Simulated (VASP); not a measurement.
All values below come from revPBE GGA, VASP's PBE PAW potentials (set 64) (plane waves; VASP 6.6.1).

A VASP calculation is set up with these files.

INCAR:
```
ALGO = Normal
EDIFF = 1E-6
ENCUT = 300
GGA = RE
ISIF = 2
ISMEAR = 0
LASPH = .TRUE.
LCHARG = .FALSE.
LMAXMIX = 4
LREAL = .FALSE.
LWAVE = .FALSE.
NELM = 100
PREC = Accurate
SIGMA = 0.01
SYSTEM = InSe
```

**KPOINTS**
```
Regular mesh
0
gamma
  4 4 1
```

**POSCAR**
```
InSe
1
    4.0417300000     0.0000000000     0.0000000000
   -2.0208650000     3.5002410000     0.0000000000
    0.0000000000     0.0000000000    17.4284400000
In Se
4 4
Direct
  0.3208190000   0.6653920000   0.3301170000
  0.6694500000   0.3402710000   0.6698890000
  0.6636140000   0.3237870000   0.8327540000
  0.3347020000   0.6580240000   0.1699560000
  0.3372520000   0.6690300000   0.5993360000
  0.6771080000   0.3373660000   0.3998310000
  0.6598040000   0.3321220000   0.0976300000
  0.3372510000   0.6740070000   0.9004880000
```

POTCAR, in this order: In_d Se (PBE.64 set). Program: vasp_std.

Output of the run:

**OSZICAR**
```
       N       E                     dE             d eps       ncg     rms          rms(c)
DAV:   1     0.637149758449E+03    0.63715E+03   -0.25853E+04   924   0.127E+03
DAV:   2     0.536874267797E+02   -0.58346E+03   -0.56926E+03   960   0.376E+02
DAV:   3    -0.226998091386E+02   -0.76387E+02   -0.75059E+02  1068   0.161E+02
DAV:   4    -0.265908672906E+02   -0.38911E+01   -0.38684E+01  1067   0.380E+01
DAV:   5    -0.267310336985E+02   -0.14017E+00   -0.14009E+00  1128   0.648E+00    0.102E+01
DAV:   6    -0.258395506671E+02    0.89148E+00   -0.17451E+00  1190   0.159E+01    0.605E+00
DAV:   7    -0.258451741910E+02   -0.56235E-02   -0.12494E+00  1296   0.605E+00    0.153E+00
DAV:   8    -0.258380543391E+02    0.71199E-02   -0.13317E-01  1307   0.349E+00    0.104E+00
DAV:   9    -0.258441162381E+02   -0.60619E-02   -0.23598E-02  1096   0.624E-01    0.386E-01
DAV:  10    -0.258455666123E+02   -0.14504E-02   -0.19466E-03  1227   0.414E-01    0.190E-01
DAV:  11    -0.258465223521E+02   -0.95574E-03   -0.16928E-03  1078   0.191E-01    0.492E-02
DAV:  12    -0.258465404253E+02   -0.18073E-04   -0.83135E-05  1376   0.565E-02    0.357E-02
DAV:  13    -0.258465926848E+02   -0.52259E-04   -0.10971E-04  1150   0.479E-02    0.857E-03
DAV:  14    -0.258465935866E+02   -0.90188E-06   -0.44656E-06   928   0.147E-02
   1 F= -.25846594E+02 E0= -.25846594E+02  d E =-.924803E-22
```

### OUTCAR
```
------------------------ aborting loop because EDIFF is reached ----------------------------------------
  FORCE on cell =-STRESS in cart. coord.  units (eV):
  Direction    XX          YY          ZZ          XY          YZ          ZX
  --------------------------------------------------------------------------------------
  Total        5.9619867      6.0349388      4.7998917      0.1838889     -0.5889816     -0.8178116
  in kB       38.7416242     39.2156748     31.1902069      1.1949297     -3.8272649     -5.3142266
  external PRESSURE =      36.3825020 kB  Pullay stress =       0.0000000 kB
  volume of cell :      246.56
      direct lattice vectors                 reciprocal lattice vectors
     4.041730000  0.000000000  0.000000000     0.247418803  0.142847307  0.000000000
    -2.020865000  3.500241000  0.000000000     0.000000000  0.285694614  0.000000000
     0.000000000  0.000000000 17.428440000     0.000000000  0.000000000  0.057377482
 POSITION                                       TOTAL-FORCE (eV/Angst)
 -----------------------------------------------------------------------------------
     -0.04800      2.32903      5.75342         0.484784      0.154068     -0.451981
      2.01809      1.19103     11.67512         0.079295     -0.080705      0.545867
      2.02782      1.13333     14.51360        -0.030274      0.394928     -0.867071
      0.02300      2.30324      2.96207        -0.247355      0.151473      0.148896
      0.01106      2.34177     10.44549        -0.081071      0.077631     -0.485888
      2.05492      1.18086      6.96843        -0.495952     -0.164080      0.614722
      1.99558      1.16251      1.70154         0.259804     -0.141010     -0.301998
      0.00100      2.35919     15.69410         0.030770     -0.392305      0.797452
 -----------------------------------------------------------------------------------
    total drift:                                0.000899      0.000028     -0.002758
  FREE ENERGIE OF THE ION-ELECTRON SYSTEM (eV)
  ---------------------------------------------------
  free  energy   TOTEN  =       -25.8465935866 eV

  energy  without entropy=      -25.8465935866  energy(sigma->0) =      -25.84659359
```
(Selected blocks of OUTCAR.)

At this cut-off the stress carries a Pulay error, which pulls relaxed volumes low.

The structure comes from a computed database's InSe entry, a phase known from measurement. The cell was not relaxed at this level, atoms are displaced from their ideal sites. The k-mesh is coarse (spacing up to 0.45 per Å, 2π included), so the numbers may not be converged in it.
